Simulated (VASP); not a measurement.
These are PBEsol GGA, VASP's PBE PAW potentials (set 64) (plane waves; VASP 6.6.1) values and carry that method's errors.

Input for VASP

### KPOINTS
```
Automatic mesh
0
Gamma
11 11 9
```

**INCAR**
```
ALGO=Normal
EDIFF=1E-7   ! SCF stop (eV)
LWAVE=.FALSE.
ISMEAR=-5
NELM=100
ISIF=2
SYSTEM=SnO
NEDOS=601   ! DOS grid
LORBIT=11
LREAL=.FALSE.
LASPH=.TRUE.   ! aspherical one-centre terms
GGA=PS   ! PBEsol
LMAXMIX=4   ! l cut-off of mixed one-centre charges
ENCUT=520   ! plane-wave cut-off (eV)
LCHARG=.TRUE.
PREC=Accurate
```

**POSCAR**
```
SnO
1
    3.8066783734     0.0000000000     0.0000000000
    0.0000000000     3.8066783734     0.0000000000
    0.0000000000     0.0000000000     4.7249703432
Sn O
2 2
Direct
  0.5000000000   0.0000000000   0.7553477100
  0.0000000000   0.5000000000   0.2446522900
  0.5000000000   0.5000000000   1.0000000000
  0.0000000000   1.0000000000   0.0000000000
```

POTCAR, in this order: Sn_d O (PBE.64 set). Program: vasp_std.

The resulting files:

File OSZICAR:
```
       N       E                     dE             d eps       ncg     rms          rms(c)
DAV:   1     0.392972606719E+03    0.39297E+03   -0.20686E+04  5112   0.256E+03
DAV:   2     0.256582299946E+02   -0.36731E+03   -0.36156E+03  5488   0.573E+02
DAV:   3    -0.254523609537E+02   -0.51111E+02   -0.50834E+02  6040   0.190E+02
DAV:   4    -0.273790208049E+02   -0.19267E+01   -0.19247E+01  5768   0.411E+01
DAV:   5    -0.274335121871E+02   -0.54491E-01   -0.54484E-01  6624   0.698E+00    0.108E+01
DAV:   6    -0.242736643521E+02    0.31598E+01   -0.21384E+01  8592   0.503E+01    0.462E+00
DAV:   7    -0.242468656266E+02    0.26799E-01   -0.19886E+00  5776   0.924E+00    0.248E+00
DAV:   8    -0.242363140383E+02    0.10552E-01   -0.54894E-01  7480   0.524E+00    0.101E+00
DAV:   9    -0.242131325125E+02    0.23182E-01   -0.16205E-01  7760   0.401E+00    0.235E-01
DAV:  10    -0.242148570244E+02   -0.17245E-02   -0.17887E-02  7448   0.126E+00    0.194E-01
DAV:  11    -0.242140525857E+02    0.80444E-03   -0.54952E-03  7904   0.724E-01    0.250E-02
DAV:  12    -0.242141165067E+02   -0.63921E-04   -0.59188E-04  5344   0.155E-01    0.370E-02
DAV:  13    -0.242141025955E+02    0.13911E-04   -0.66767E-05  8032   0.821E-02    0.430E-03
DAV:  14    -0.242141023612E+02    0.23433E-06   -0.39847E-06  5656   0.171E-02    0.431E-03
DAV:  15    -0.242141013644E+02    0.99676E-06   -0.78512E-07  6408   0.644E-03    0.943E-04
DAV:  16    -0.242141012281E+02    0.13636E-06   -0.89001E-08  3552   0.273E-03    0.564E-04
DAV:  17    -0.242141010590E+02    0.16911E-06   -0.64199E-08  3040   0.204E-03    0.186E-04
DAV:  18    -0.242141010942E+02   -0.35172E-07   -0.18522E-08  2736   0.140E-03
   1 F= -.24214101E+02 E0= -.24214101E+02  d E =0.000000E+00
```

### OUTCAR
```
------------------------ aborting loop because EDIFF is reached ----------------------------------------
  FORCE on cell =-STRESS in cart. coord.  units (eV):
  Direction    XX          YY          ZZ          XY          YZ          ZX
  --------------------------------------------------------------------------------------
  Total        0.0200388      0.0200388      0.0030005      0.0000000      0.0000000      0.0000000
  in kB        0.4689118      0.4689118      0.0702128      0.0000000      0.0000000      0.0000000
  external PRESSURE =       0.3360121 kB  Pullay stress =       0.0000000 kB
  volume of cell :       68.47
      direct lattice vectors                 reciprocal lattice vectors
     3.806678373  0.000000000  0.000000000     0.262696215  0.000000000  0.000000000
     0.000000000  3.806678373  0.000000000     0.000000000  0.262696215  0.000000000
     0.000000000  0.000000000  4.724970343     0.000000000  0.000000000  0.211641540
 POSITION                                       TOTAL-FORCE (eV/Angst)
 -----------------------------------------------------------------------------------
      1.90334      0.00000      3.56900         0.000000      0.000000      0.030025
      0.00000      1.90334      1.15597         0.000000      0.000000     -0.030025
      1.90334      1.90334      0.00000         0.000000      0.000000     -0.000000
      0.00000      0.00000      0.00000         0.000000     -0.000000     -0.000000
 -----------------------------------------------------------------------------------
    total drift:                                0.000000      0.000000      0.000000
  FREE ENERGIE OF THE ION-ELECTRON SYSTEM (eV)
  ---------------------------------------------------
  free  energy   TOTEN  =       -24.2141010942 eV

  energy  without entropy=      -24.2141010942  energy(sigma->0) =      -24.21410109

 total charge

# of ion       s       p       d       tot
------------------------------------------
    1        1.246   0.805  10.082  12.133
    2        1.246   0.805  10.082  12.133
    3        1.572   3.416   0.000   4.989
    4        1.572   3.416   0.000   4.989
--------------------------------------------------
tot          5.637   8.443  20.164  34.244
```
(Selected blocks of OUTCAR.)

Without a dispersion term in the relaxation, distances and binding between the weakly bound layers, chains or molecules are unreliable, and so is what depends on them. PBEsol closes the gap at this geometry and makes SnO a metal, whereas the real compound is a semiconductor. For a metal the tetrahedron method with Blöchl corrections gives inexact stress and forces.

The compound is SnO in the litharge structure. It was relaxed first.
